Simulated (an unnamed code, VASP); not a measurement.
## Cross-check of Al (Sigma9 (221)[1-10] symmetric tilt boundary in Al) between VASP and the unnamed code

Wanted: the spread between two codes on one cell, functional and k mesh. The cell is taken from a series of runs on this material, whose earlier steps may have relaxed, scaled, displaced or heated it; both programs get it as it stands.

Method: plane waves, with VASP 6.6.1 beside it; r2SCAN, in the unnamed code.

### Step 1. The starting structure

The cell holds 64 atoms: 64 Al. Its edges and angles: a = 5.713 Å, b = 8.570 Å, c = 22.205 Å, α = 90.0°, β = 90.0°, γ = 90.0°. It derives from Al. Two grains of Al, one the mirror image of the other in the boundary plane, two boundaries a cell; of 6 trial joints (lateral shifts, openings, close atoms taken out) the lowest after a short relaxation with the MACE-MP-0b2 potential was kept (shift [0.5, 0.5] of the surface cell, opening 1.00 A, one of each pair under 2.00 A removed), then its atoms and the cell's length along the normal were relaxed with that potential. Lattice constants are starting values near those of PBE. The structure's axis is c.

### Step 2. VASP: single point, r2SCAN

With cell and atoms fixed, the geometry can't cause a difference; cores, projectors, grids and the points listed under the comparison can.

Lines of VASP's logs that name or quote its potential files are left out.

Input file INCAR:

```
SYSTEM = Al
PREC = Accurate
ENCUT = 440
EDIFF = 1E-06
NELM = 120
ISMEAR = -1
SIGMA = 0.1
LREAL = Auto
ALGO = Normal
METAGGA = R2SCAN
LASPH = .TRUE.
NBANDS = 144
LORBIT = 11
LWAVE = .FALSE.
LCHARG = .FALSE.
ISIF = 2
GGA_COMPAT = .FALSE.
LMIXTAU = .TRUE.
KPAR = 8
```

Input file POSCAR:

```
Al
1.0
    5.7134200000      0.0000000000      0.0000000000
    0.0000000000      8.5701300000      0.0000000000
    0.0000000000      0.0000000000     22.2047500000
Al
64
Direct
    0.0000000000      0.5598500000      0.0042500000
    0.2500000000      0.8282000000      0.0327700000
    0.0000000000      0.1130900000      0.0588200000
    0.2500000000      0.3860400000      0.0898100000
    0.0000000000      0.6662000000      0.1246400000
    0.2500000000      0.9458500000      0.1514800000
    0.0000000000      0.2212700000      0.1822100000
    0.2500000000      0.4962400000      0.2123000000
    0.0000000000      0.7815500000      0.2425800000
    0.2500000000      0.0565100000      0.2726800000
    0.0000000000      0.3319200000      0.3034100000
    0.2500000000      0.6115900000      0.3302500000
    0.0000000000      0.8917200000      0.3650700000
    0.2500000000      0.1646800000      0.3960800000
    0.0000000000      0.4495600000      0.4221000000
    0.2500000000      0.7179600000      0.4506400000
    0.2500000000      0.0598500000      0.9506500000
    0.5000000000      0.3282000000      0.9221300000
    0.2500000000      0.6130900000      0.8960800000
    0.5000000000      0.8860400000      0.8650900000
    0.2500000000      0.1662000000      0.8302600000
    0.5000000000      0.4458500000      0.8034200000
    0.2500000000      0.7212700000      0.7726900000
    0.5000000000      0.9962400000      0.7426000000
    0.2500000000      0.2815500000      0.7123200000
    0.5000000000      0.5565100000      0.6822200000
    0.2500000000      0.8319200000      0.6514900000
    0.5000000000      0.1115900000      0.6246500000
    0.2500000000      0.3917200000      0.5898300000
    0.5000000000      0.6646800000      0.5588200000
    0.2500000000      0.9495600000      0.5328000000
    0.5000000000      0.2179600000      0.5042600000
    0.5000000000      0.5598500000      0.0042500000
    0.7500000000      0.8282000000      0.0327700000
    0.5000000000      0.1130900000      0.0588200000
    0.7500000000      0.3860400000      0.0898100000
    0.5000000000      0.6662000000      0.1246400000
    0.7500000000      0.9458500000      0.1514800000
    0.5000000000      0.2212700000      0.1822100000
    0.7500000000      0.4962400000      0.2123000000
    0.5000000000      0.7815500000      0.2425800000
    0.7500000000      0.0565100000      0.2726800000
    0.5000000000      0.3319200000      0.3034100000
    0.7500000000      0.6115900000      0.3302500000
    0.5000000000      0.8917200000      0.3650700000
    0.7500000000      0.1646800000      0.3960800000
    0.5000000000      0.4495600000      0.4221000000
    0.7500000000      0.7179600000      0.4506400000
    0.7500000000      0.0598500000      0.9506500000
    0.0000000000      0.3282000000      0.9221300000
    0.7500000000      0.6130900000      0.8960800000
    0.0000000000      0.8860400000      0.8650900000
    0.7500000000      0.1662000000      0.8302600000
    0.0000000000      0.4458500000      0.8034200000
    0.7500000000      0.7212700000      0.7726900000
    0.0000000000      0.9962400000      0.7426000000
    0.7500000000      0.2815500000      0.7123200000
    0.0000000000      0.5565100000      0.6822200000
    0.7500000000      0.8319200000      0.6514900000
    0.0000000000      0.1115900000      0.6246500000
    0.7500000000      0.3917200000      0.5898300000
    0.0000000000      0.6646800000      0.5588200000
    0.7500000000      0.9495600000      0.5328000000
    0.0000000000      0.2179600000      0.5042600000
```

Input file KPOINTS:

```
Automatic mesh
0
Gamma
6 4 2
0 0 0
```

Potentials, in the order of the species: Al (PBE family, release 64).

The run is started by

```bash
$ mpirun -np 8 vasp_std
```

Numbers of over 12 decimals in the logs are rounded to 6 here.

The log of the run:

```text
[banner, memory and clock lines left out]
running    8 mpi-ranks, on    1 nodes
[...]
|                                                                             |
|           W    W    AA    RRRRR   N    N  II  N    N   GGGG   !!!           |
|           W    W   A  A   R    R  NN   N  II  NN   N  G    G  !!!           |
|           W    W  A    A  R    R  N N  N  II  N N  N  G       !!!           |
|           W WW W  AAAAAA  RRRRR   N  N N  II  N  N N  G  GGG   !            |
|           WW  WW  A    A  R   R   N   NN  II  N   NN  G    G                |
|           W    W  A    A  R    R  N    N  II  N    N   GGGG   !!!           |
|                                                                             |
|     For optimal performance we recommend to set                             |
|       NCORE = 2 up to number-of-cores-per-socket                            |
|     NCORE specifies how many cores store one orbital (NPAR=cpu/NCORE).      |
|     This setting can greatly improve the performance of VASP for DFT.       |
[...]
|               ----> ADVICE to this user running VASP <----                  |
|                                                                             |
|     You enforced a specific xc type in the INCAR file but a different       |
|     [... a line on the potential file left out ...]
|     I HOPE YOU KNOW WHAT YOU ARE DOING!                                     |
|                                                                             |

 LDA part: xc-table for (None), standard interpolation
 POSCAR, INCAR and KPOINTS ok, starting setup
[...]
entering main loop
       N       E                     dE             d eps       ncg     rms          rms(c)
DAV:   1     0.303192334831E+02    0.30319E+02   -0.63109E+04  6912   0.985E+02
DAV:   2    -0.413799444991E+03   -0.44412E+03   -0.41218E+03  8136   0.138E+02
DAV:   3    -0.440340503088E+03   -0.26541E+02   -0.25246E+02  8488   0.274E+01
DAV:   4    -0.440914922607E+03   -0.57442E+00   -0.56765E+00  8280   0.430E+00
[...]
DAV:  28    -0.427688221729E+03   -0.95197E-05   -0.21520E-06  6312   0.537E-03    0.197E-02
DAV:  29    -0.427688232150E+03   -0.10420E-04   -0.13420E-06  4360   0.310E-03    0.131E-02
DAV:  30    -0.427688231405E+03    0.74478E-06   -0.87987E-06  7264   0.632E-03
   1 F= -.42768823E+03 E0= -.42725414E+03  d E =-.868189E+00
```

From OUTCAR (step 2):

```text
  Total      -21.6594490    -14.5591040    -15.8350976      0.0000000      0.0000000      0.0000000
  in kB      -31.9174759    -21.4543708    -23.3346816      0.0000000      0.0000000      0.0000000
  external PRESSURE =     -25.5688428 kB  Pullay stress =       0.0000000 kB

 POSITION                                       TOTAL-FORCE (eV/Angst)
 -----------------------------------------------------------------------------------
      0.00000      4.79799      0.09437         0.000000      0.052857      0.055204
      1.42836      7.09778      0.72765         0.000000     -0.048541      0.094449
      0.00000      0.96920      1.30608         0.000000      0.010398      0.058675
      1.42836      3.30841      1.99421         0.000000     -0.012794      0.099371
      0.00000      5.70942      2.76760        -0.000000     -0.020990     -0.002421
      1.42836      8.10606      3.36358        -0.000000      0.009697      0.009304
      0.00000      1.89631      4.04593         0.000000      0.004574     -0.036705
      1.42836      4.25284      4.71407         0.000000      0.047348      0.002617
      0.00000      6.69799      5.38643         0.000000     -0.043657     -0.001605
      1.42836      0.48430      6.05479        -0.000000     -0.004198      0.036076
      0.00000      2.84460      6.73714        -0.000000     -0.008161     -0.009493
      1.42836      5.24141      7.33312         0.000000      0.021157      0.002151
      0.00000      7.64216      8.10629         0.000000      0.011462     -0.095154
      1.42836      1.41133      8.79486         0.000000     -0.011057     -0.059679
[...]
-----------------------------------------------------------------------------------
    total drift:                               -0.000000      0.021872      0.007059

  FREE ENERGIE OF THE ION-ELECTRON SYSTEM (eV)
  ---------------------------------------------------
  free  energy   TOTEN  =      -427.6882314048 eV

  energy  without entropy=     -426.8200422565  energy(sigma->0) =     -427.25413683

[... 1 further part left out ...]
```

The run ends at a pressure of -2.56 GPa, with forces up to 0.11 eV/Å.

### Step 3. The unnamed code: single point, r2SCAN

The unnamed code runs on its default PAW (the set named soft_2) files.

The same cell, functional, mesh and smearing now go to the unnamed code, which takes its cutoff from its data sets.

Input file input.yaml:

```yaml
crystal:
  lattice:
    - [5.71342, 0.0, 0.0]
    - [0.0, 8.57013, 0.0]
    - [0.0, 0.0, 22.20475]
  atoms:
    - { symbol: Al, position: [0.0, 0.55985, 0.00425] }
    - { symbol: Al, position: [0.25, 0.8282, 0.03277] }
    - { symbol: Al, position: [1.0, 0.11309, 0.05882] }
    - { symbol: Al, position: [0.25, 0.38604, 0.08981] }
    - { symbol: Al, position: [1.0, 0.6662, 0.12464] }
    - { symbol: Al, position: [0.25, 0.94585, 0.15148] }
    - { symbol: Al, position: [1.0, 0.22127, 0.18221] }
    - { symbol: Al, position: [0.25, 0.49624, 0.2123] }
    - { symbol: Al, position: [1.0, 0.78155, 0.24258] }
    - { symbol: Al, position: [0.25, 0.05651, 0.27268] }
    - { symbol: Al, position: [0.0, 0.33192, 0.30341] }
    - { symbol: Al, position: [0.25, 0.61159, 0.33025] }
    - { symbol: Al, position: [0.0, 0.89172, 0.36507] }
    - { symbol: Al, position: [0.25, 0.16468, 0.39608] }
    - { symbol: Al, position: [1.0, 0.44956, 0.4221] }
    - { symbol: Al, position: [0.25, 0.71796, 0.45064] }
    - { symbol: Al, position: [0.25, 0.05985, 0.95065] }
    - { symbol: Al, position: [0.5, 0.3282, 0.92213] }
    - { symbol: Al, position: [0.25, 0.61309, 0.89608] }
    - { symbol: Al, position: [0.5, 0.88604, 0.86509] }
    - { symbol: Al, position: [0.25, 0.1662, 0.83026] }
    - { symbol: Al, position: [0.5, 0.44585, 0.80342] }
    - { symbol: Al, position: [0.25, 0.72127, 0.77269] }
    - { symbol: Al, position: [0.5, 0.99624, 0.7426] }
    - { symbol: Al, position: [0.25, 0.28155, 0.71232] }
    - { symbol: Al, position: [0.5, 0.55651, 0.68222] }
    - { symbol: Al, position: [0.25, 0.83192, 0.65149] }
    - { symbol: Al, position: [0.5, 0.11159, 0.62465] }
    - { symbol: Al, position: [0.25, 0.39172, 0.58983] }
    - { symbol: Al, position: [0.5, 0.66468, 0.55882] }
    - { symbol: Al, position: [0.25, 0.94956, 0.5328] }
    - { symbol: Al, position: [0.5, 0.21796, 0.50426] }
    - { symbol: Al, position: [0.5, 0.55985, 0.00425] }
    - { symbol: Al, position: [0.75, 0.8282, 0.03277] }
    - { symbol: Al, position: [0.5, 0.11309, 0.05882] }
    - { symbol: Al, position: [0.75, 0.38604, 0.08981] }
    - { symbol: Al, position: [0.5, 0.6662, 0.12464] }
    - { symbol: Al, position: [0.75, 0.94585, 0.15148] }
    - { symbol: Al, position: [0.5, 0.22127, 0.18221] }
    - { symbol: Al, position: [0.75, 0.49624, 0.2123] }
    - { symbol: Al, position: [0.5, 0.78155, 0.24258] }
    - { symbol: Al, position: [0.75, 0.05651, 0.27268] }
    - { symbol: Al, position: [0.5, 0.33192, 0.30341] }
    - { symbol: Al, position: [0.75, 0.61159, 0.33025] }
    - { symbol: Al, position: [0.5, 0.89172, 0.36507] }
    - { symbol: Al, position: [0.75, 0.16468, 0.39608] }
    - { symbol: Al, position: [0.5, 0.44956, 0.4221] }
    - { symbol: Al, position: [0.75, 0.71796, 0.45064] }
    - { symbol: Al, position: [0.75, 0.05985, 0.95065] }
    - { symbol: Al, position: [1.0, 0.3282, 0.92213] }
    - { symbol: Al, position: [0.75, 0.61309, 0.89608] }
    - { symbol: Al, position: [1.0, 0.88604, 0.86509] }
    - { symbol: Al, position: [0.75, 0.1662, 0.83026] }
    - { symbol: Al, position: [0.0, 0.44585, 0.80342] }
    - { symbol: Al, position: [0.75, 0.72127, 0.77269] }
    - { symbol: Al, position: [1.0, 0.99624, 0.7426] }
    - { symbol: Al, position: [0.75, 0.28155, 0.71232] }
    - { symbol: Al, position: [1.0, 0.55651, 0.68222] }
    - { symbol: Al, position: [0.75, 0.83192, 0.65149] }
    - { symbol: Al, position: [1.0, 0.11159, 0.62465] }
    - { symbol: Al, position: [0.75, 0.39172, 0.58983] }
    - { symbol: Al, position: [1.0, 0.66468, 0.55882] }
    - { symbol: Al, position: [0.75, 0.94956, 0.5328] }
    - { symbol: Al, position: [1.0, 0.21796, 0.50426] }
kpoints:
  mp_grid: { grid: [6, 4, 2] }
hamiltonian:
  xc: r2scan
scf:
  occupations: { method: fermi_dirac, width: 0.1 }
output:
  forces: true
```

The run is started by

```bash
$ dft run input.yaml --threads 4 --pin off --max-ram 8192MiB --backend cpu --events-out ev --progress --plain --runs-dir out
```

The log of the run:

```text
Engine: dft, aarch64-unknown-linux-gnu
Pseudopotentials: kind: paw
Pseudopotential: Al, paw, valence charge 3, recommended cutoff 500 eV (meta_gga), Al.paw
Functional definition: r2SCAN
  parameter k0 = 0.174
  parameter k1 = 0.065
  parameter a1 = 4.9479
  exchange = r2scan_x(k0 = k0, k1 = k1, a1 = a1)
  correlation = r2scan_c
Crystal: 64 atoms, lattice volume = 1087.250 Å³
Basis set: ecut = 500 eV, 27611 PW (Γ), exchange–correlation on 180×256×648 points (64 copies of the dense FFT grid, shifted against one another)
Bands: 160, of which v1, the nominal top of the filled ones, is band 96 counted from 1 (95 counted from 0)
Symmetry: 8 space group operations
Space group: Pmn21 (ITA 31), of the structure as read, at distance tolerance 1.0e-4 Å
k-points: 24 of 48 (time reversal used)
Non-local potential: Al, projectors of the file, l = 0: 2, l = 1: 2, l = 2: 1
PAW form: soft (Blöchl's): semilocal exchange-correlation on the pseudo side does not see the compensation charge
PAW frozen core: Al, regenerated for the run's functional (the file was generated under x = pbe(κ = 0.804, μ = 0.219515), c = pbe(β = 0.066725))
PAW one-centre angular grid: Al, 302 points (default); XC on 160 Gauss nodes
Initial density: superposition of atomic densities (neutral atoms: chi_scale 0, normalization atom), corrected by the library's trained network
Initial wavefunctions: pseudopotential atomic-orbital guess
Functional: x = r2scan, c = r2scan; τ floored in thin density (d = 2e-4 eV/Å³)
SCF iter   1: F=—  HF=-34582.299064 eV  |F-HF|=—  |Δ(HF+E_count)|=         —  Δρ=3.26e-3  dr2=1.67e-1  dr2_τ=2.63e-1  ethr=1.77e-3  ⟨swp⟩=6.1  Hψ=18770  notcnv=0  defer=247
preconditioner: auto → Kerker (q_TF=auto, 2.044 Å⁻¹)  [metal: Δε(μ)=0.007 eV  Ē_g=7.067 eV  σ=0.100 eV  W_gap=0.02  n_scr=160 (ndim 8)  ℏωp=15.6 eV  f_vac=0.000  D(μ)=26.61/eV (n_scr^D=160)]
SCF iter   2: F=—  HF=-34582.791718 eV  |F-HF|=—  |Δ(HF+E_count)|=   4.93e-1  Δρ=2.73e-3  dr2=1.06e-1  dr2_τ=2.69e-4  ethr=8.71e-5  ⟨swp⟩=2.0  Hψ=7800  notcnv=0  defer=456
SCF iter   3: F=—  HF=-34582.775713 eV  |F-HF|=—  |Δ(HF+E_count)|=   1.60e-2  Δρ=2.87e-4  dr2=1.60e-3  dr2_τ=7.84e-5  ethr=5.54e-5  ⟨swp⟩=1.0  Hψ=3384  notcnv=0  defer=456
SCF iter   4: F=—  HF=-34582.778029 eV  |F-HF|=—  |Δ(HF+E_count)|=   2.32e-3  Δρ=2.06e-4  dr2=5.74e-4  dr2_τ=7.08e-6  ethr=8.32e-7  ⟨swp⟩=2.0  Hψ=5599  notcnv=0  defer=456
SCF iter   5: F=—  HF=-34582.777910 eV  |F-HF|=—  |Δ(HF+E_count)|=   1.19e-4  Δρ=2.65e-5  dr2=9.77e-6  dr2_τ=1.56e-7  ethr=2.99e-7  ⟨swp⟩=2.0  Hψ=5728  notcnv=0  defer=456
SCF iter   6: F=—  HF=-34582.778038 eV  |F-HF|=—  |Δ(HF+E_count)|=   1.27e-4  Δρ=6.33e-6  dr2=7.68e-7  dr2_τ=2.67e-9  ethr=5.09e-9  ⟨swp⟩=2.1  Hψ=5575  notcnv=0  defer=456
SCF iter   7: F=—  HF=-34582.778039 eV  |F-HF|=—  |Δ(HF+E_count)|=   6.75e-7  Δρ=2.27e-6  dr2=1.30e-7  dr2_τ=2.33e-10  ethr=5.21e-11  ⟨swp⟩=4.0  Hψ=11069  notcnv=0
SCF iter   8: F=-34582.778039 eV  HF=-34582.778039 eV  |F-HF|=4.07e-10  |Δ(HF+E_count)|=   6.38e-8  Δρ=7.69e-7  dr2=1.02e-8  dr2_τ=1.57e-11  ethr=5.21e-11  ⟨swp⟩=4.0  Hψ=9168  notcnv=0
SCF 1 converged in 8 iterations: F = -34582.778039 eV  dr2 = 1.02e-8
  greatest PAW one-centre occupation: 0.450 electrons in one spin orbital (limit 2), on the Al atom at site 49 (counted from 0), in its partial waves of l = 0
SCF converged after 8 iterations
Free energy (F): -34582.778039 eV
Harris-Foulkes:  -34582.778039 eV  (|F-HF|=4.07e-10)
Internal energy: -34581.910421 eV  (E = F + TS)
E sigma→0 (E₀):  -34582.344230 eV
Entropy (-TS):   -0.867618 eV (-13.557 meV/atom)
Fermi energy:    7.593692 eV
--- Per-component energies (eV) ---
  E_band       = 573.416293
  E_kinetic    = 1458.375837
  E_local      = 528.475134  (includes V_loc(G=0)·N_el)
  E_nonlocal   = 617.213609
  E_hartree    = 42.966486
  E_xc         = -2338.943236
  E_vxc        = -1978.363848  (∫ρ·V_xc dr)
  E_paw        = -30276.659161  (= ΣΔE_a)
  E_vpaw       = -216.024785  (= ΣTr[D̂ρ^β])
  E_aug_tail   = -0.000049  (compensation charges beyond the density's cutoff)
  E_vtau       = 77.806694  (kinetic-family band-sum trace: ∫τ·v_τ [+ j·A + Jᵃ·Aᵃ] dr)
  E_ewald      = -4609.492127
  E_core_change = -3.846915  (= ΣΔE_core)
  E_smearing   = -0.867618  (= −TS)
  E_closure    = -0.000000  (closes the sum)
  Σ components = -34582.778039   (vs F -34582.778039, Δ=0.00e0)
--- Forces (eV/Å), atoms counted from 1 ---
  atom   1  Al    -0.00000000     0.05232908     0.05298955
  atom   2  Al     0.00000000    -0.04826417     0.09097496
  atom   3  Al     0.00000000     0.01247533     0.05707703
  atom   4  Al     0.00000000    -0.01200075     0.09495427
  atom   5  Al     0.00000000    -0.02236628    -0.00305666
  atom   6  Al     0.00000000     0.00964302     0.01104070
  atom   7  Al    -0.00000000     0.00566977    -0.03750071
  atom   8  Al     0.00000000     0.04505966     0.00456841
  atom   9  Al     0.00000000    -0.04562521    -0.00353493
  atom  10  Al    -0.00000000    -0.00557199     0.03747985
  atom  11  Al    -0.00000000    -0.00929462    -0.01172630
  atom  12  Al     0.00000000     0.02200815     0.00187198
  atom  13  Al     0.00000000     0.01289625    -0.09465345
  atom  14  Al     0.00000000    -0.01292556    -0.05698338
  atom  15  Al     0.00000000     0.04918552    -0.08927514
  atom  16  Al     0.00000000    -0.05321932    -0.05213092
  atom  17  Al     0.00000000     0.05232908    -0.05298955
  atom  18  Al     0.00000000    -0.04826417    -0.09097496
  atom  19  Al    -0.00000000     0.01247533    -0.05707703
  atom  20  Al    -0.00000000    -0.01200075    -0.09495427
  atom  21  Al    -0.00000000    -0.02236628     0.00305666
  atom  22  Al    -0.00000000     0.00964302    -0.01104070
  atom  23  Al     0.00000000     0.00566977     0.03750071
  atom  24  Al     0.00000000     0.04505966    -0.00456841
[...]
atom  57  Al     0.00000000    -0.04562521     0.00353493
  atom  58  Al    -0.00000000    -0.00557199    -0.03747985
  atom  59  Al     0.00000000    -0.00929462     0.01172630
  atom  60  Al     0.00000000     0.02200815    -0.00187198
  atom  61  Al    -0.00000000     0.01289625     0.09465345
  atom  62  Al    -0.00000000    -0.01292556     0.05698338
  atom  63  Al     0.00000000     0.04918552     0.08927514
  atom  64  Al    -0.00000000    -0.05321932     0.05213092
  max |Σ_I F_I| component: 4.45e-6 eV/Å
```

Wall time 3.5 min (4 threads of Arm Neoverse V2, shared host); peak memory 6.6 GiB.

### Step 4. Differences

Known differences besides the potentials themselves: VASP keeps PBE cores, the unnamed code makes them for the functional; the cutoff is 500 eV in the unnamed code and 440 eV in VASP (PREC = Accurate, projectors in real space). Total energies have different zeros and are not compared.

Forces on 10 of the 64 atoms, those with the largest forces and the largest differences (eV/Å; atoms numbered as in POSCAR):

```
atom        unnamed x, y, z           VASP x, y, z
 Al2   0.000, -0.048, 0.091   0.000, -0.049, 0.094
 Al4   0.000, -0.012, 0.095   0.000, -0.013, 0.099
Al18  0.000, -0.048, -0.091  0.000, -0.049, -0.094
Al20  0.000, -0.012, -0.095  0.000, -0.013, -0.099
Al31    0.000, 0.049, 0.089    0.000, 0.048, 0.091
Al34   0.000, -0.048, 0.091   0.000, -0.049, 0.094
Al47   0.000, 0.049, -0.089   0.000, 0.048, -0.091
Al50  0.000, -0.048, -0.091  0.000, -0.049, -0.094
Al52  0.000, -0.012, -0.095  0.000, -0.013, -0.099
Al63    0.000, 0.049, 0.089    0.000, 0.048, 0.091
```

The forces differ by 1.5 meV/Å r.m.s., which is 4.0 % of the r.m.s. force of 0.038 eV/Å (both taken over all components).

### Step 5. What came out

```json
{
 "r.m.s. force difference (single point, r2SCAN)": "1.5 meV/Å"
}
```

What this shows: The r.m.s. force difference is 1.5 meV/Å (single point, r2SCAN), within the 12 meV/Å picked in this series as the mark of a large difference. Such differences can come from data sets, numerical settings and the points named under the comparisons, not from the functional's error against experiment.

[Lines on the potential files, build, host, timing and source positions are cut from VASP's logs without a mark.]

[Logs are printed without paths, hosts, clocks, repeated set-up lines and the standing remarks that a program may print on its own settings, such as how far it seeks lower states.]

[Hosts, paths, dates, database ids (printed as entryN), source tags and the programs' standing remarks are cut or masked in the printed files.]

[VASP runs that did not converge can be left out without a line of their own.]
